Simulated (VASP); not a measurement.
These are PBE GGA, VASP's PBE PAW potentials (set 64) (plane waves; VASP 6.6.1) values and carry that method's errors.

VASP ran on this input.

KPOINTS:
```
Automatic mesh
0
Gamma
7 7 7
0 0 0
```

POSCAR:
```
PbSe
1
    0.0000000000     3.1063353721     3.1063353721
    3.1063353721     0.0000000000     3.1063353721
    3.1063353721     3.1063353721     0.0000000000
Pb Se
1 1
Direct
  0.0000000000   0.0000000000   0.0000000000
  0.5000000000   0.5000000000   0.5000000000
```

**INCAR**
```
ALGO  =  Normal
EDIFF  =  1E-8
EDIFFG  =  -0.001
ENCUT  =  400
GGA  =  PE
IBRION  =  1
ISIF  =  2
ISMEAR  =  0
LASPH  =  .TRUE.
LCHARG  =  .FALSE.
LMAXMIX  =  4
LREAL  =  .FALSE.
LWAVE  =  .FALSE.
NELM  =  100
NSW  =  30
PREC  =  Accurate
SIGMA  =  0.05
SYSTEM  =  PbSe
```

POTCAR, in this order: Pb_d Se (PBE.64 set). Program: vasp_std.

The resulting files:

### OUTCAR
```
 ion  position               nearest neighbor table
   1  0.000  0.000  0.000-   2 3.11   2 3.11   2 3.11   2 3.11   2 3.11   2 3.11
   2  0.500  0.500  0.500-   1 3.11   1 3.11   1 3.11   1 3.11   1 3.11   1 3.11
  LATTYP: Found a face centered cubic cell.
 ALAT       =     6.2126707442
 Subroutine PRICEL returns:
 Original cell was already a primitive cell.
 Subroutine GETGRP returns: Found 48 space group operations
The static configuration has the point symmetry O_h .
The dynamic configuration has the point symmetry O_h .
 Subroutine INISYM returns: Found 48 space group operations
 Subroutine IBZKPT returns following result:
 Found     20 irreducible k-points:

 Following reciprocal coordinates:
            Coordinates               Weight
  0.000000  0.000000  0.000000      1.000000
  0.142857  0.000000  0.000000      8.000000
  0.285714  0.000000  0.000000      8.000000
  0.428571  0.000000  0.000000      8.000000
  0.142857  0.142857  0.000000      6.000000
  0.285714  0.142857  0.000000     24.000000
  0.428571  0.142857  0.000000     24.000000
 -0.428571  0.142857  0.000000     24.000000
 -0.285714  0.142857  0.000000     24.000000
 -0.142857  0.142857  0.000000     12.000000
  0.285714  0.285714  0.000000      6.000000
  0.428571  0.285714  0.000000     24.000000
 -0.428571  0.285714  0.000000     24.000000
 -0.285714  0.285714  0.000000     12.000000
  0.428571  0.428571  0.000000      6.000000
 -0.428571  0.428571  0.000000     12.000000
  0.428571  0.285714  0.142857     24.000000
 -0.428571  0.285714  0.142857     48.000000
 -0.428571  0.428571  0.142857     24.000000
 -0.285714  0.428571  0.142857     24.000000
   k-points           NKPTS =     20   k-points in BZ     NKDIM =     20   number of bands    NBANDS=     14
   number of dos      NEDOS =    301   number of ions     NIONS =      2
   total plane-waves  NPLWV =  27000
   dimension x,y,z NGX =    30 NGY =   30 NGZ =   30
   dimension x,y,z NGXF=    60 NGYF=   60 NGZF=   60
   ions per type =               1   1
   PREC   = accura    normal or accurate (medium, high low for compatibility)
   ISTART =      0    job   : 0-new  1-cont  2-samecut
   ICHARG =      2    charge: 1-file 2-atom 10-const
   ISPIN  =      1    spin polarized calculation?
   LNONCOLLINEAR =      F non collinear calculations
   LSORBIT =      F    spin-orbit coupling
   INIWAV =      1    electr: 0-lowe 1-rand  2-diag
   ENCUT  =  400.0 eV  29.40 Ry    5.42 a.u.   7.16  7.16  7.16*2*pi/ulx,y,z
   NELM   =    100;   NELMIN=  2; NELMDL= -5     # of ELM steps
   EDIFF  = 0.1E-07   stopping-criterion for ELM
   LREAL  =      F    real-space projection
   NLSPLINE    = F    spline interpolate recip. space projectors
   LMAXMIX     =    4 max onsite mixed and CHGCAR
   VOSKOWN=      0    Vosko Wilk Nusair interpolation
   EDIFFG = -.1E-02   stopping-criterion for IOM
   NSW    =     30    number of steps for IOM
   NBLOCK =      1;   KBLOCK =     30    inner block; outer block
   IBRION =      1    ionic relax: 0-MD 1-quasi-New 2-CG
   NFREE  =      0    steps in history (QN), initial steepest desc. (CG)
   ISIF   =      2    stress and relaxation
   ISYM   =      2    0-nonsym 1-usesym 2-fastsym
   TEIN   =    0.0    initial temperature
   TEBEG  =    0.0;   TEEND  =   0.0 temperature during run
   SMASS  =  -3.00    Nose mass-parameter (am)
   PSTRESS=    0.0 pullay stress
   NELECT =      20.0000    total number of electrons
   EFERMI =   0.00;   METHOD = LEGACY
   ISMEAR =     0;   SIGMA  =   0.05  broadening in eV -4-tet -1-fermi 0-gaus
   IALGO  =     38    algorithm
   LDIAG  =      T    sub-space diagonalisation (order eigenvalues)
   IMIX   =      4    mixing-type and parameters
     AMIX     =   0.40;   BMIX     =  1.00
     AMIX_MAG =   1.60;   BMIX_MAG =  1.00
...
```

**OSZICAR**
```
       N       E                     dE             d eps       ncg     rms          rms(c)
DAV:   1     0.148580133274E+03    0.14858E+03   -0.83712E+03   560   0.119E+03
DAV:   2     0.255455894477E+01   -0.14603E+03   -0.14283E+03   608   0.326E+02
DAV:   3    -0.827557419632E+01   -0.10830E+02   -0.10797E+02   746   0.970E+01
DAV:   4    -0.851037470408E+01   -0.23480E+00   -0.23474E+00   610   0.176E+01
DAV:   5    -0.851884965252E+01   -0.84749E-02   -0.84749E-02   764   0.311E+00    0.272E+00
DAV:   6    -0.820044404591E+01    0.31841E+00   -0.87077E-01   768   0.709E+00    0.149E+00
DAV:   7    -0.819651888420E+01    0.39252E-02   -0.13221E-01   624   0.198E+00    0.847E-01
DAV:   8    -0.820018968000E+01   -0.36708E-02   -0.14750E-02   590   0.155E+00    0.176E-01
DAV:   9    -0.819967387228E+01    0.51581E-03   -0.28710E-03   842   0.587E-01    0.619E-02
DAV:  10    -0.819976813976E+01   -0.94267E-04   -0.23439E-04   584   0.118E-01    0.203E-02
DAV:  11    -0.819977596567E+01   -0.78259E-05   -0.68047E-05   656   0.942E-02    0.596E-03
DAV:  12    -0.819977620861E+01   -0.24294E-06   -0.40941E-06   686   0.160E-02    0.223E-03
DAV:  13    -0.819977622305E+01   -0.14448E-07   -0.47217E-07   620   0.571E-03    0.166E-03
DAV:  14    -0.819977631193E+01   -0.88874E-07   -0.25541E-08   702   0.124E-03    0.250E-04
DAV:  15    -0.819977630652E+01    0.54072E-08   -0.60577E-09   388   0.922E-04
   1 F= -.81997763E+01 E0= -.81997763E+01  d E =-.819978E+01
```

### OUTCAR
```
------------------------ aborting loop because EDIFF is reached ----------------------------------------
  FORCE on cell =-STRESS in cart. coord.  units (eV):
  Direction    XX          YY          ZZ          XY          YZ          ZX
  --------------------------------------------------------------------------------------
  Total        0.0169272      0.0169272      0.0169272     -0.0000000     -0.0000000      0.0000000
  in kB        0.4523970      0.4523970      0.4523970     -0.0000000     -0.0000000      0.0000000
  external PRESSURE =       0.4523970 kB  Pullay stress =       0.0000000 kB
  volume of cell :       59.95
      direct lattice vectors                 reciprocal lattice vectors
     0.000000000  3.106335372  3.106335372    -0.160961371  0.160961371  0.160961371
     3.106335372  0.000000000  3.106335372     0.160961371 -0.160961371  0.160961371
     3.106335372  3.106335372  0.000000000     0.160961371  0.160961371 -0.160961371
  FREE ENERGIE OF THE ION-ELECTRON SYSTEM (eV)
  ---------------------------------------------------
  free  energy   TOTEN  =        -8.1997763065 eV

  energy  without entropy=       -8.1997763065  energy(sigma->0) =       -8.19977631

 reached required accuracy - stopping structural energy minimisation
```
(Selected blocks of OUTCAR.)

OUTCAR:
```
 val. band max:        4.2928758027   @ k =   0.4286   0.0000   0.0000

 cond. band min:       5.2042829264   @ k =   0.4286   0.0000   0.0000


 Fermi energy:         4.5126905304

 k-point     1 :       0.0000    0.0000    0.0000
  band No.  band energies     occupation
      1     -12.2406      2.00000
      2     -12.2406      2.00000
      3     -12.2406      2.00000
      4     -12.2346      2.00000
      5     -12.2346      2.00000
      6      -8.6987      2.00000
      7      -1.8436      2.00000
      8       2.8491      2.00000
      9       2.8491      2.00000
     10       2.8491      2.00000
     11       9.1415      0.00000
     12       9.1415      0.00000
     13       9.1415      0.00000
     14      11.1405      0.00000

 k-point     2 :       0.1429    0.0000    0.0000
  band No.  band energies     occupation
      1     -12.2402      2.00000
      2     -12.2402      2.00000
      3     -12.2398      2.00000
      4     -12.2334      2.00000
      5     -12.2334      2.00000
      6      -8.5573      2.00000
      7      -2.2715      2.00000
      8       2.8987      2.00000
      9       2.8987      2.00000
     10       3.1384      2.00000
     11       7.9263      0.00000
     12       8.3749      0.00000
     13       8.3749      0.00000
     14      10.9377      0.00000

 k-point     3 :       0.2857    0.0000    0.0000
  band No.  band energies     occupation
      1     -12.2478      2.00000
      2     -12.2478      2.00000
      3     -12.2385      2.00000
      4     -12.2225      2.00000
      5     -12.2225      2.00000
      6      -8.1860      2.00000
      7      -3.1752      2.00000
      8       3.0401      2.00000
      9       3.0401      2.00000
     10       3.7058      2.00000
     11       6.3432      0.00000
     12       7.1930      0.00000
     13       7.1930      0.00000
     14      11.3134      0.00000

 k-point     4 :       0.4286    0.0000    0.0000
  band No.  band energies     occupation
...
```

Unless said otherwise, spin-orbit coupling is left out, though it shifts the bands of the heavy elements here.

The compound is PbSe in the rock salt structure. It was relaxed first. The start is the result of an earlier pass.
